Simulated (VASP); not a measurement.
# LaS (P6_3/mmc) in VASP: single point with PBEsol

Aim: the single point of LaS with PBEsol.

Everything below comes from runs of VASP 6.6.1. Logs are shortened: lines on timing, memory, paths and dates and some standing lists are left out, and cuts for length are marked.

### 1 The cell of the first run

It takes space group P6_3/mmc (No. 194, hexagonal). Conventional cell: a = 4.883 Å, b = 4.883 Å, c = 5.772 Å, α = 90.00°, β = 90.00°, γ = 120.00°. Within 3.7 Å of La (site symmetry -6m2) lie 5 S at 2.82 to 2.89 Å. Within 3.7 Å of S (site symmetry -6m2) lie 5 La at 2.82 to 2.89 Å.

### 2 Single point, PBEsol

File INCAR:

```
SYSTEM = LaS
PREC = Accurate ; ENCUT = 520
EDIFF = 1E-6 ; ISMEAR = -1
SIGMA = 0.1 ; LREAL = .FALSE.
LASPH = .TRUE. ; NELM = 80
ALGO = Normal ; ISIF = 2
LWAVE = .FALSE. ; LCHARG = .FALSE.
GGA = PS ; NBANDS = 25
```

File KPOINTS:

```
Automatic mesh
0
G
  7 7 4
  0 0 0
```

File POSCAR:

```
LaS
1.0
    4.8833119410      0.0000000000      0.0000000000
   -2.4416559705      4.2290721955      0.0000000000
    0.0000000000      0.0000000000      5.7718738843
La S
2 2
Direct
    0.3333333333      0.6666666667     -0.0624988337
    0.6666666667      0.3333333333      0.4375011663
    0.3333333333      0.6666666667      0.4374988337
    0.6666666667      0.3333333333      0.9374988337
```

Potentials or basis: VASP PAW PBE potentials, release 64 (La, S).

On the command line:

```bash
> cat potpaw_PBE.64/La/POTCAR potpaw_PBE.64/S/POTCAR > POTCAR
> mpirun -np 1 vasp_std > vasp.out
```

OUTCAR:

```text
SYSTEM = LaS
   PREC = Accurate
   ENCUT = 520
   EDIFF = 1E-6
   ISMEAR = -1
   LREAL = .FALSE.
   LASPH = .TRUE.
   NELM = 80
   ISIF = 2
   GGA = PS

 ion  position               nearest neighbor table
   1  0.333  0.667  0.938-   4 2.82   4 2.82   4 2.82   3 2.89   3 2.89
   2  0.667  0.333  0.438-   3 2.82   3 2.82   3 2.82   4 2.89   4 2.89
   3  0.333  0.667  0.437-   2 2.82   2 2.82   2 2.82   1 2.89   1 2.89
   4  0.667  0.333  0.937-   1 2.82   1 2.82   1 2.82   2 2.89   2 2.89

  LATTYP: Found a hexagonal cell.
 ALAT       =     4.8833119410
 C/A-ratio  =     1.1819588742

  Lattice vectors:

 A1 = (   4.8833119410,   0.0000000000,   0.0000000000)
 A2 = (  -2.4416559705,   4.2290721955,   0.0000000000)
 A3 = (   0.0000000000,   0.0000000000,   5.7718738843)

Analysis of symmetry for initial positions (statically):
=====================================================================
 Subroutine PRICEL returns:
 Original cell was already a primitive cell.

 Routine SETGRP: Setting up the symmetry group for a
 hexagonal supercell.

 Subroutine GETGRP returns: Found 24 space group operations
 (whereof  6 operations were pure point group operations)
 out of a pool of 24 trial point group operations.

The static configuration has the point symmetry C_3v.
 The point group associated with its full space group is D_6h.

Analysis of symmetry for dynamics (positions and initial velocities):
=====================================================================
 Subroutine PRICEL returns:
 Original cell was already a primitive cell.

 Routine SETGRP: Setting up the symmetry group for a
 hexagonal supercell.

 Subroutine GETGRP returns: Found 24 space group operations
 (whereof  6 operations were pure point group operations)
 out of a pool of 24 trial point group operations.

The dynamic configuration has the point symmetry C_3v.
 The point group associated with its full space group is D_6h.

 Subroutine INISYM returns: Found 24 space group operations
 (whereof  6 operations are pure point group operations),
 and found     1 'primitive' translations

----------------------------------------------------------------------------------------

                                     Primitive cell

  volume of cell :     119.2000

  direct lattice vectors                    reciprocal lattice vectors
     4.883311941  0.000000000  0.000000000     0.204779054  0.118229242  0.000000000
    -2.441655970  4.229072195  0.000000000     0.000000000  0.236458484  0.000000000
     0.000000000  0.000000000  5.771873884     0.000000000  0.000000000  0.173253959

  length of vectors
     4.883311941  4.883311941  5.771873884     0.236458484  0.236458484  0.173253959

  position of ions in fractional coordinates (direct lattice)
     0.333333333  0.666666667  0.937501166
     0.666666667  0.333333333  0.437501166
     0.333333333  0.666666667  0.437498834
     0.666666667  0.333333333  0.937498834

  ion indices of the primitive-cell ions
   primitive index   ion index
                 1           1
                 2           2
                 3           3
                 4           4

----------------------------------------------------------------------------------------

 KPOINTS: Automatic mesh

Automatic generation of k-mesh.
 Grid dimensions read from file:
 generate k-points for:    7    7    4

 Generating k-lattice:

  Cartesian coordinates                     Fractional coordinates (reciprocal lattice)
     0.029254151  0.016889892  0.000000000     0.142857143  0.000000000  0.000000000
     0.000000000  0.033779783  0.000000000     0.000000000  0.142857143  0.000000000
     0.000000000  0.000000000  0.043313490     0.000000000  0.000000000  0.250000000

  Length of vectors
     0.033779783  0.033779783  0.043313490

  Shift w.r.t. Gamma in fractional coordinates (k-lattice)
     0.000000000  0.000000000  0.000000000

 Subroutine IBZKPT returns following result:
 ===========================================

 Found     24 irreducible k-points:

 Following reciprocal coordinates:
            Coordinates               Weight
  0.000000  0.000000  0.000000      1.000000
  0.142857  0.000000  0.000000      6.000000
  0.285714  0.000000  0.000000      6.000000
  0.428571 -0.000000  0.000000      6.000000
  0.142857  0.142857  0.000000      6.000000
  0.285714  0.142857  0.000000     12.000000
[... 16 lines left out ...]
  0.428571  0.142857  0.500000      6.000000
  0.285714  0.285714  0.500000      6.000000
   k-points           NKPTS =     24   k-points in BZ     NKDIM =     24   number of bands    NBANDS=     25
   number of dos      NEDOS =    301   number of ions     NIONS =      4
   total plane-waves  NPLWV =  62208
   dimension x,y,z NGX =    36 NGY =   36 NGZ =   48
   dimension x,y,z NGXF=    72 NGYF=   72 NGZF=   96
   ions per type =               2   2
   NGX,Y,Z   is equivalent  to a cutoff of  12.26, 12.26, 13.83 a.u.
   NGXF,Y,Z  is equivalent  to a cutoff of  24.51, 24.51, 27.65 a.u.
 SYSTEM =  LaS
   PREC   = accura    normal or accurate (medium, high low for compatibility)
   ISTART =      0    job   : 0-new  1-cont  2-samecut
   ICHARG =      2    charge: 1-file 2-atom 10-const
   ISPIN  =      1    spin polarized calculation?
   LNONCOLLINEAR =      F non collinear calculations
   LSORBIT =      F    spin-orbit coupling
   LASPH  =      T    aspherical Exc in radial PAW
   ENCUT  =  520.0 eV  38.22 Ry    6.18 a.u.   9.08  9.08 10.73*2*pi/ulx,y,z
   NELM   =     80;   NELMIN=  2; NELMDL= -5     # of ELM steps
   EDIFF  = 0.1E-05   stopping-criterion for ELM
   LREAL  =      F    real-space projection
   EDIFFG = 0.1E-04   stopping-criterion for IOM
   NSW    =      0    number of steps for IOM
   IBRION =     -1    ionic relax: 0-MD 1-quasi-New 2-CG
   NFREE  =      0    steps in history (QN), initial steepest desc. (CG)
   ISIF   =      2    stress and relaxation
   ISYM   =      2    0-nonsym 1-usesym 2-fastsym
   POTIM  = 0.5000    time-step for ionic-motion
   TEBEG  =    0.0;   TEEND  =   0.0 temperature during run
   PSTRESS=    0.0 pullay stress
   NELECT =      34.0000    total number of electrons
   NUPDOWN=      -1.0000    fix difference up-down
   EMIN   =  10.00;   EMAX   =-10.00  energy-range for DOS
   EFERMI =   0.00;   METHOD = LEGACY
   ISMEAR =    -1;   SIGMA  =   0.10  broadening in eV -4-tet -1-fermi 0-gaus
   EFERMI_NEDOS =   21; number of points for ismear=-14 and -15
   IALGO  =     38    algorithm
   IMIX   =      4    mixing-type and parameters
     AMIX     =   0.40;   BMIX     =  1.00
     AMIX_MAG =   1.60;   BMIX_MAG =  1.00
  volume/ion in A,a.u.               =      29.80       201.10
  Fermi-wavevector in a.u.,A,eV,Ry     =   1.077645  2.036454 15.800697  1.161318
  Thomas-Fermi vector in A             =   2.213562
   LORBIT       =      0    0 simple, 1 ext, 2 COOP (PROOUT), +10 PAW based schemes
   GGA     = PS    functional components
   LHFCALC =     F    Hartree Fock is set to
   AEXX    =    0.0000 exact exchange contribution
   IVDW    =     0    specifies the selected vdW correction
   LEPSILON=     F    determine dielectric tensor
   LRPA    =     F    only Hartree local field effects (RPA)
 non-spin polarized calculation
  energy-cutoff  :      520.00
  volume of cell :      119.20
 maximum number of plane-waves:      3229
   NGX = 19   NGY = 19   NGZ = 21

 number of electron      33.9999998 magnetization

 Free energy of the ion-electron system (eV)
  ---------------------------------------------------
  ext. energy  EPLUGINS =         0.00000000
  ---------------------------------------------------
  free energy    TOTEN  =       -27.19413072 eV

  energy without entropy =      -27.08209926  energy(sigma->0) =      -27.13811499

 E-fermi :   7.0036     XC(G=0):  -9.2447

 val. band max:        6.9774108333   @ k =   0.1429   0.1429   0.2500
 cond. band min:       7.0088126798   @ k =   0.4286  -0.0000   0.0000
 fundamental gap:      0.0314018465
 Fermi energy:         7.0035712730

 k-point     1 :       0.0000    0.0000    0.0000
  band No.  band energies     occupation
      1     -26.0812      2.00000
      2     -25.9758      2.00000
      3     -10.2675      2.00000
      4      -9.9972      2.00000
      5      -9.9972      2.00000
      6      -9.7381      2.00000
[... 17 lines left out ...]
     24       8.7247      0.00000
     25       8.8241      0.00000

 k-point     2 :       0.1429    0.0000    0.0000
  band No.  band energies     occupation
      1     -26.0750      2.00000
      2     -25.9789      2.00000
      3     -10.2368      2.00000
      4     -10.0847      2.00000
      5     -10.0160      2.00000
      6      -9.8507      2.00000
[... 17 lines left out ...]
     24       8.7898      0.00000
     25       8.8179      0.00000

 k-point     3 :       0.2857    0.0000    0.0000
  band No.  band energies     occupation
      1     -26.0590      2.00000
      2     -25.9878      2.00000
      3     -10.2612      2.00000
      4     -10.1540      2.00000
      5     -10.0720      2.00000
      6     -10.0553      2.00000
[... 17 lines left out ...]
     24       8.6770      0.00000
     25       8.8225      0.00000

 k-point     4 :       0.4286   -0.0000    0.0000
  band No.  band energies     occupation
      1     -26.0413      2.00000
      2     -25.9998      2.00000
      3     -10.3873      2.00000
      4     -10.2268      2.00000
      5     -10.0848      2.00000
      6     -10.0554      2.00000
[... 17 lines left out ...]
     24       8.7682      0.00000
     25       8.7931      0.00000

 k-point     5 :       0.1429    0.1429    0.0000
  band No.  band energies     occupation
      1     -26.0639      2.00000
      2     -25.9849      2.00000
      3     -10.2025      2.00000
      4     -10.1796      2.00000
      5     -10.0742      2.00000
      6      -9.9936      2.00000
[... 17 lines left out ...]
     24       8.7236      0.00000
     25       8.8165      0.00000

 k-point     6 :       0.2857    0.1429    0.0000
  band No.  band energies     occupation
      1     -26.0461      2.00000
      2     -25.9964      2.00000
      3     -10.3326      2.00000
      4     -10.2056      2.00000
      5     -10.0896      2.00000
      6     -10.0827      2.00000
[... 17 lines left out ...]
     24       8.7598      0.00000
     25       8.7947      0.00000
[... 393 lines left out ...]
 k-point    21 :       0.1429    0.1429    0.5000
  band No.  band energies     occupation
      1     -26.0236      2.00000
      2     -26.0236      2.00000
      3     -10.4904      2.00000
      4     -10.4904      2.00000
      5      -9.8984      2.00000
      6      -9.8984      2.00000
[... 17 lines left out ...]
     24       8.7190      0.00000
     25       8.8144      0.00000

 k-point    22 :       0.2857    0.1429    0.5000
  band No.  band energies     occupation
      1     -26.0202      2.00000
      2     -26.0202      2.00000
      3     -10.6514      2.00000
      4     -10.6514      2.00000
      5      -9.9280      2.00000
      6      -9.9280      2.00000
[... 17 lines left out ...]
     24       8.6245      0.00000
     25       8.8507      0.00000

 k-point    23 :       0.4286    0.1429    0.5000
  band No.  band energies     occupation
      1     -26.0187      2.00000
      2     -26.0187      2.00000
      3     -10.7144      2.00000
      4     -10.7144      2.00000
      5      -9.9414      2.00000
      6      -9.9414      2.00000
[... 17 lines left out ...]
     24       8.5555      0.00000
     25       8.8864      0.00000

 k-point    24 :       0.2857    0.2857    0.5000
  band No.  band energies     occupation
      1     -26.0184      2.00000
      2     -26.0184      2.00000
      3     -10.7205      2.00000
      4     -10.7205      2.00000
      5      -9.9653      2.00000
      6      -9.9653      2.00000
[... 17 lines left out ...]
     24       8.5921      0.00000
     25       8.8840      0.00000

------------------------ aborting loop because EDIFF is reached ----------------------------------------

  FORCE on cell =-STRESS in cart. coord.  units (eV):
  Direction    XX          YY          ZZ          XY          YZ          ZX
  --------------------------------------------------------------------------------------
  -------------------------------------------------------------------------------------
  Total       -0.0491943     -0.0491943     -0.0538279      0.0000000     -0.0000000      0.0000000
  in kB       -0.6612243     -0.6612243     -0.7235057      0.0000000     -0.0000000      0.0000000
  external PRESSURE =      -0.6819848 kB  Pullay stress =       0.0000000 kB

 VOLUME and BASIS-vectors are now :
 -----------------------------------------------------------------------------
  energy-cutoff  :      520.00
  volume of cell :      119.20
      direct lattice vectors                 reciprocal lattice vectors
     4.883311941  0.000000000  0.000000000     0.204779054  0.118229242  0.000000000
    -2.441655970  4.229072195  0.000000000     0.000000000  0.236458484  0.000000000
     0.000000000  0.000000000  5.771873884     0.000000000  0.000000000  0.173253959

 POSITION                                       TOTAL-FORCE (eV/Angst)
 -----------------------------------------------------------------------------------
     -0.00000      2.81938      5.41114         0.000000      0.000000     -0.000000
      2.44166      1.40969      2.52520        -0.000000     -0.000000     -0.000000
     -0.00000      2.81938      2.52519        -0.000000     -0.000000     -0.000000
      2.44166      1.40969      5.41113         0.000000     -0.000000      0.000000
 -----------------------------------------------------------------------------------
    total drift:                               -0.000000      0.000000      0.013643

  FREE ENERGIE OF THE ION-ELECTRON SYSTEM (eV)
  ---------------------------------------------------
  free  energy   TOTEN  =       -27.1941307237 eV

  energy  without entropy=      -27.0820992550  energy(sigma->0) =      -27.13811499
```

Run time: 70 s. Hardware: 1 thread of Intel Xeon Platinum 8488C (Sapphire Rapids), shared host; peak memory 0.27 GiB.

What came out:

| Item | Value |
| --- | --- |
| Free energy | -27.1941 eV |
| Pressure | -0.1 GPa |
| Band gap on the k mesh | zero (bands 17 and 18 overlap by 1.60 eV) |

Caveat: the PAW data sets were made with another functional, which shifts forces and pressure a little; spin-orbit coupling is left out, which moves the levels of the heavy elements.
